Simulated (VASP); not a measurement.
# BeTl with RPBE: from relaxation to properties

Aim: relax BeTl, then compute properties on the relaxed cell. The steps: full relaxation (RPBE), second relaxation, density, ELF and potential (RPBE), band structure (RPBE), density of states (RPBE), core-level energies (RPBE) and vibrations at Γ (RPBE). The cell is invented: it takes the structure of a Materials Project entry for TlHg (space group 166 there), with some of its atoms replaced by other elements, volume scaled by an estimate. It may not be a known or stable phase. Left out of this account: 1 further run (elastic: elastic constants of a metal on too coarse a mesh). The atoms of the start are displaced at random from the sites of a R-3m cell.

Main program and level: VASP 6.6.1; RPBE; plane waves and PAW (Tl_d, Be); invented cell.

## 1. The structure

Before any relaxation, the start is as follows. Symmetry: P1, No. 1, triclinic system. Conventional cell: a = 3.094 Å, b = 3.094 Å, c = 5.140 Å, α = 72.49°, β = 72.49°, γ = 60.00°. Tl has 6 Be at 2.98 to 3.02 Å and 6 Tl at 3.09 Å nearest. Be has 6 Tl at 2.98 to 3.02 Å nearest. It derives from TlHg. it takes the structure of a Materials Project entry for TlHg (space group 166 there), with some of its atoms replaced by other elements, volume scaled by an estimate. Farther neighbours are not listed.

## 2. Full relaxation (RPBE)

Properties are meant for the cell that this level of theory prefers, so cell and atoms are relaxed first (ISIF = 3) until forces and stress are small; EDIFFG sets the threshold. RPBE by itself binds more weakly than PBE and expands cells.

INCAR

```
SYSTEM = BeTl
PREC = Accurate
ENCUT = 400
EDIFF = 1E-06
NELM = 100
ISMEAR = -1
SIGMA = 0.05
LREAL = .FALSE.
ALGO = Normal
GGA = RP
LORBIT = 11
LWAVE = .FALSE.
LCHARG = .FALSE.
IBRION = 2
NSW = 60
ISIF = 3
EDIFFG = -0.01
```

POSCAR

```
BeTl
1.0
    1.5469200000      0.8931150000      4.8198360000
   -1.5469200000      0.8931150000      4.8198360000
    0.0000000000     -1.7862300000      4.8198360000
Tl Be
1 1
Direct
    0.5061000000      0.4974100000      0.4995000000
   -0.0040890000     -0.0025070000      0.0072340000
```

KPOINTS

```
Automatic mesh
0
Gamma
10 10 10
0 0 0
```

Potentials, in the order of the species: Tl_d and Be (PBE family, release 64).

Launch:

```console
$ mpirun -np 1 vasp_std
```

The log of the run:

```text
[banner, memory and clock lines left out]
running    1 mpi-ranks, on    1 nodes
 distrk:  each k-point on    1 cores,    1 groups
 distr:  one band on    1 cores,    1 groups

 POSCAR found type information on POSCAR TlBe
 POSCAR found :  2 types and       2 ions
|                                                                             |
|               ----> ADVICE to this user running VASP <----                  |
|                                                                             |
|     You enforced a specific xc type in the INCAR file but a different       |
|     [... a line on the potential file left out ...]
|     I HOPE YOU KNOW WHAT YOU ARE DOING!                                     |
|                                                                             |

 LDA part: xc-table for (Slater+PW92), standard interpolation
 POSCAR, INCAR and KPOINTS ok, starting setup
 FFT: planning ... GRIDC
 FFT: planning ... GRID_SOFT
 FFT: planning ... GRID
 WAVECAR not read
 entering main loop
       N       E                     dE             d eps       ncg     rms          rms(c)
DAV:   1     0.475216874264E+02    0.47522E+02   -0.67956E+03 11296   0.975E+02
DAV:   2    -0.258103586113E+01   -0.50103E+02   -0.48356E+02 12195   0.207E+02
DAV:   3    -0.344264486237E+01   -0.86161E+00   -0.84331E+00 13528   0.257E+01
DAV:   4    -0.345044216410E+01   -0.77973E-02   -0.77692E-02 11777   0.234E+00
DAV:   5    -0.345054190985E+01   -0.99746E-04   -0.99734E-04 13320   0.280E-01    0.489E+00
DAV:   6    -0.340990307673E+01    0.40639E-01   -0.96577E-02 12384   0.327E+00    0.338E+00
DAV:   7    -0.340590533630E+01    0.39977E-02   -0.34975E-02 12378   0.209E+00    0.752E-01
DAV:   8    -0.340517047361E+01    0.73486E-03   -0.41567E-03 12312   0.618E-01    0.566E-02
DAV:   9    -0.340517904520E+01   -0.85716E-05   -0.12340E-04 12138   0.107E-01    0.211E-02
DAV:  10    -0.340518501884E+01   -0.59736E-05   -0.10761E-05 12825   0.347E-02    0.906E-03
DAV:  11    -0.340518516558E+01   -0.14674E-06   -0.78819E-07  7314   0.826E-03
   1 F= -.34051852E+01 E0= -.34017742E+01  d E =-.340519E+01
 curvature:   0.00 expect dE= 0.000E+00 dE for cont linesearch  0.000E+00
 trial: gam= 0.00000 g(F)=  0.414E-04 g(S)=  0.126E+00 ort = 0.000E+00 (trialstep = 0.100E+01)
 search vector abs. value=  0.126E+00
 bond charge predicted
       N       E                     dE             d eps       ncg     rms          rms(c)
DAV:   1    -0.394209065703E+01   -0.53691E+00   -0.14550E+01 11898   0.360E+01    0.297E+00
DAV:   2    -0.362286109615E+01    0.31923E+00   -0.33187E-01 11874   0.597E+00    0.159E+00
DAV:   3    -0.351866711191E+01    0.10419E+00   -0.20568E-01 12552   0.460E+00    0.683E-01
DAV:   4    -0.351638155546E+01    0.22856E-02   -0.12943E-02 11802   0.107E+00    0.120E-01
DAV:   5    -0.351610663377E+01    0.27492E-03   -0.10631E-03 12960   0.358E-01    0.281E-02
DAV:   6    -0.351610133821E+01    0.52956E-05   -0.53339E-05 12180   0.798E-02    0.128E-02
DAV:   7    -0.351610223585E+01   -0.89765E-06   -0.30691E-06 12035   0.184E-02
   2 F= -.35161022E+01 E0= -.35139349E+01  d E =-.110917E+00
[... from here on, the cycles between the ionic steps are left out ...]
   3 F= -.36523149E+01 E0= -.36483479E+01  d E =-.247130E+00
   4 F= -.36479991E+01 E0= -.36447461E+01  d E =-.242814E+00
   5 F= -.36776146E+01 E0= -.36737452E+01  d E =-.272429E+00
   6 F= -.37517466E+01 E0= -.37498841E+01  d E =-.741320E-01
   7 F= -.37573675E+01 E0= -.37554506E+01  d E =-.797529E-01
   8 F= -.37720051E+01 E0= -.37700223E+01  d E =-.146376E-01
   9 F= -.37761288E+01 E0= -.37735115E+01  d E =-.187612E-01
  10 F= -.37764456E+01 E0= -.37737379E+01  d E =-.190780E-01
  11 F= -.37764432E+01 E0= -.37737416E+01  d E =-.190757E-01
  12 F= -.37765194E+01 E0= -.37738139E+01  d E =-.762462E-04
  13 F= -.37766806E+01 E0= -.37739646E+01  d E =-.237447E-03
  14 F= -.37767046E+01 E0= -.37739721E+01  d E =-.261413E-03
  15 F= -.37767423E+01 E0= -.37740163E+01  d E =-.299110E-03
 curvature:  -4.13 expect dE=-0.128E-03 dE for cont linesearch -0.620E-08
 trial: gam= 0.35937 g(F)=  0.217E-05 g(S)=  0.289E-04 ort = 0.321E-06 (trialstep = 0.261E+01)
 search vector abs. value=  0.402E-04
 bond charge predicted
       N       E                     dE             d eps       ncg     rms          rms(c)
DAV:   1    -0.377872021442E+01   -0.19780E-02   -0.51314E-02 11289   0.222E+00    0.267E-01
DAV:   2    -0.377694308633E+01    0.17771E-02   -0.43448E-03 11583   0.738E-01    0.845E-02
DAV:   3    -0.377675134571E+01    0.19174E-03   -0.62148E-04 12234   0.262E-01    0.681E-02
DAV:   4    -0.377674237401E+01    0.89717E-05   -0.43202E-05 12018   0.435E-02    0.580E-03
DAV:   5    -0.377674207075E+01    0.30327E-06   -0.21981E-06 12044   0.160E-02
  16 F= -.37767421E+01 E0= -.37740287E+01  d E =0.225859E-06
 trial-energy change:    0.000000  1 .order   -0.000020   -0.000081    0.000041
 step:   1.0967(harm=  1.7390)  dis= 0.00052  next Energy=    -3.776758 (dE=-0.156E-04)
 reached required accuracy - stopping structural energy minimisation
```

Run time: 20 min. Hardware: 1 MPI rank of Intel Xeon 6975P-C (Granite Rapids), shared host; peak memory 0.37 GiB.

Lines that name or quote the potential files are left out of all logs, and their timing lines are given in words.

Parts of OUTCAR (step 2):

```text
ion  position               nearest neighbor table
   1  0.506  0.497  0.499-   2 2.98   2 2.99   2 2.99   2 3.01   2 3.01   2 3.02
   2  0.996  0.997  0.007-   1 2.98   1 2.99   1 2.99   1 3.01   1 3.01   1 3.02

  LATTYP: Found a trigonal (rhomboedric) cell.
 ALAT       =     5.1401784946
 COS(alpha) =     0.8188620183

 Subroutine GETGRP returns: Found  1 space group operations
 (whereof  1 operations were pure point group operations)

The static configuration has the point symmetry C_1 .

 Found    504 irreducible k-points:

   k-points           NKPTS =    504   k-points in BZ     NKDIM =    504   number of bands    NBANDS=     11

   dimension x,y,z NGX =    36 NGY =   36 NGZ =   36
   dimension x,y,z NGXF=    72 NGYF=   72 NGZF=   72

   ENCUT  =  400.0 eV  29.40 Ry    5.42 a.u.   8.38  8.38  8.38*2*pi/ulx,y,z

   NELECT =      15.0000    total number of electrons

 k-points in reciprocal lattice and weights: Automatic mesh
   0.00000000  0.00000000  0.00000000       0.001
   0.10000000  0.00000000  0.00000000       0.002
   0.00000000  0.10000000  0.00000000       0.002
  -0.00000000 -0.00000000  0.10000000       0.002
   0.20000000  0.00000000  0.00000000       0.002
   0.00000000  0.20000000  0.00000000       0.002
  -0.00000000 -0.00000000  0.20000000       0.002
   0.30000000  0.00000000  0.00000000       0.002
   0.00000000  0.30000000  0.00000000       0.002
[...]
0.50000000  0.40000000 -0.40000000       0.002
   0.50000000  0.50000000  0.50000000       0.001

 average (electrostatic) potential at core
       1 -83.4620       2 -34.9047

 E-fermi :   6.2139

 k-point     1 :       0.0000    0.0000    0.0000
  band No.  band energies     occupation
    ...
      3      -5.3174      2.00000
      4      -5.0750      2.00000
      5      -5.0749      2.00000
      6      -3.8846      2.00000
      7       5.9016      1.99613
      8       9.3901      0.00000
      9      11.1255      0.00000
     10      11.1259      0.00000
     11      16.0343      0.00000

 k-point     2 :       0.1000    0.0000    0.0000
  band No.  band energies     occupation
    ...
      3      -5.2756      2.00000
      4      -5.1082      2.00000
      5      -5.0857      2.00000
      6      -3.6993      2.00000
      7       5.9928      1.97624
      8       9.5524      0.00000
      9      10.3932      0.00000
     10      11.0468      0.00000
     11      15.2187      0.00000

 k-point     3 :       0.0000    0.1000    0.0000
  band No.  band energies     occupation
    ...
      3      -5.2761      2.00000
      4      -5.1081      2.00000
      5      -5.0857      2.00000
      6      -3.6993      2.00000
      7       5.9936      1.97590
      8       9.5517      0.00000
      9      10.3935      0.00000
     10      11.0464      0.00000
     11      15.2264      0.00000

  Total        0.0117408      0.0112066      0.0100566     -0.0003526     -0.0001505      0.0004190
  in kB        0.4844440      0.4624015      0.4149486     -0.0145495     -0.0062085      0.0172905
  external PRESSURE =       0.4539314 kB  Pullay stress =       0.0000000 kB

  energy-cutoff  :      400.00
  volume of cell :       38.83
      direct lattice vectors                 reciprocal lattice vectors
     1.717960462  0.992748531  3.795671921     0.290976142  0.167932404  0.087836845
    -1.718633216  0.992313659  3.796125004    -0.290995500  0.168006039  0.087766019
    -0.000712986 -1.984124669  3.795745240     0.000054093 -0.335952008  0.087842927

 POSITION                                       TOTAL-FORCE (eV/Angst)
 -----------------------------------------------------------------------------------
      0.00520     -0.00805      5.70057         0.000554      0.000771      0.000917
     -1.71232      0.98441      3.80317        -0.000554     -0.000771     -0.000917
 -----------------------------------------------------------------------------------
    total drift:                                0.000147      0.000166      0.000004

  FREE ENERGIE OF THE ION-ELECTRON SYSTEM (eV)
  ---------------------------------------------------
  free  energy   TOTEN  =        -3.7767420707 eV

  energy  without entropy=       -3.7713152438  energy(sigma->0) =       -3.77402866

 reached required accuracy - stopping structural energy minimisation

 total charge
# of ion       s       p       d       tot
------------------------------------------
    1        1.091   0.601   9.617  11.309
    2        0.402   0.374   0.000   0.776
--------------------------------------------------
tot          1.494   0.974   9.617  12.085

[... 3 further parts left out ...]
```

CONTCAR:

```
BeTl
   1.00000000000000
     1.7179604618483841    0.9927485311736389    3.7956719205561749
    -1.7186332157215647    0.9923136592454969    3.7961250037267877
    -0.0007129862641643   -1.9841246690271497    3.7957452402203393
  Tl              Be
     1     1
Direct
     0.5008818436280377    0.4974511488849616    0.5034586688923546
     0.0011291563719654    0.9974518511150390    0.0032753311076398
```

This run has no spin polarisation. Its electron count is odd, so without a moment it is a metal by construction. The PAW data sets were made with PBE, which is usual practice but a small mismatch for other functionals.

Step by step:

| step | energy less that of the first step (eV) | largest force (eV/Å) | pressure (GPa) | volume (Å³) |
| --- | --- | --- | --- | --- |
| 1 | 0.0000 | 0.0207 | 1.60 | 39.95 |
| 2 | -0.1109 | 0.0159 | -1.17 | 41.06 |
| 3 | -0.2471 | 0.0128 | -4.13 | 42.96 |
| 4 | -0.2428 | 0.0233 | -4.39 | 45.40 |
| 5 | -0.2724 | 0.0126 | -4.56 | 44.14 |
| 6 | -0.3466 | 0.0253 | -2.64 | 41.65 |
| 7 | -0.3522 | 0.0296 | -1.93 | 40.95 |
| 8 | -0.3668 | 0.0282 | -1.00 | 39.91 |
| 9 | -0.3709 | 0.0268 | -0.25 | 39.15 |
| 10 | -0.3713 | 0.0262 | 0.07 | 38.86 |
| 11 | -0.3713 | 0.0263 | 0.00 | 38.90 |
| 12 | -0.3713 | 0.0228 | 0.01 | 38.91 |
| 13 | -0.3715 | 0.0132 | -0.03 | 38.94 |
| 14 | -0.3715 | 0.0086 | -0.11 | 38.99 |
| 15 | -0.3716 | 0.0047 | -0.08 | 38.97 |
| 16 | -0.3716 | 0.0013 | 0.05 | 38.83 |

| cell as run | before | after | change |
| --- | --- | --- | --- |
| a (Å) | 5.140 | 4.283 | -16.7 % |
| b (Å) | 5.140 | 4.284 | -16.7 % |
| c (Å) | 5.140 | 4.283 | -16.7 % |
| α (°) | 35.03 | 47.30 | +35.0 % |
| β (°) | 35.03 | 47.32 | +35.1 % |
| γ (°) | 35.03 | 47.30 | +35.0 % |
| volume (Å³/atom) | 19.98 | 19.41 | -2.8 % |

The atoms that moved most (Å, as changes of fractional coordinates times the final cell):

| atom | dx | dy | dz | length |
| --- | --- | --- | --- | --- |
| Tl1 | -0.009 | -0.013 | -0.005 | 0.016 |
| Be2 | 0.009 | 0.013 | 0.005 | 0.016 |

The relaxed structure:

```
Tl Be
1.0
     1.71796    0.99275    3.79567
    -1.71863    0.99231    3.79612
    -0.00071   -1.98412    3.79575
Tl Be
1 1
Direct
  0.50088 0.49745 0.50346
  0.00113 0.99745 0.00328
```

Numbers from this step:

| Item | Value |
| --- | --- |
| electrons | 15 |
| bands | 11 |
| irreducible k-points | 504 |
| symmetry operations | 1 |
| free energy (TOTEN) | -3.777 eV |
| energy at zero smearing | -3.774 eV |
| Fermi energy | 6.214 eV |
| pressure | 0.04539 GPa |
| metallic | yes |
| SCF cycles over all ionic steps | 108 |

It ends with a largest force of 0.001 eV/Å and a pressure of 0.05 GPa.

(Part 1 of 4 ends here.)

[Lines on the potential files, build, host, timing and source positions are cut from VASP's logs without a mark.]

[Logs are printed without paths, hosts, clocks, repeated set-up lines and the standing remarks that a program may print on its own settings, such as how far it seeks lower states.]

[Hosts, paths, dates, database ids (printed as entryN), source tags and the programs' standing remarks are cut or masked in the printed files.]

[A measured line is paired with the nearest computed mode of its activity, which favours agreement.]

[In band tables of VASP the shares of atoms and orbitals are scaled to a sum of 1 inside the atoms' spheres.]
